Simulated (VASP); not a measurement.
Input:

```
CELL_PARAMETERS angstrom
      0.00000     3.13471     3.13471
      3.13471     0.00000     3.13471
      3.13471     3.13471     0.00000
ATOMIC_POSITIONS crystal
  Hg 0.00000 0.00000 0.00000
  Se 0.25000 0.25000 0.25000
```

Computed with PBE GGA, VASP's PBE PAW potentials (set 64) (plane waves; VASP). Settings: 520 eV cut-off, 11×11×11 Γ-centred mesh, tetrahedra with Blöchl corrections, potentials Hg Se.

The job: HgSe (zinc blende), 2 atoms, PBE, static run, 520 eV, 11×11×11 Γ-centred mesh. Roughly how much core time does it take on a busy server core?

About 40 core-seconds (one run on a shared machine, a rough figure). It had 56 irreducible k-points, 13 bands, up to 1673 plane waves and 14 electronic steps.

The compound is HgSe in the zinc blende structure. It was relaxed first, which changed the volume by +10 %.
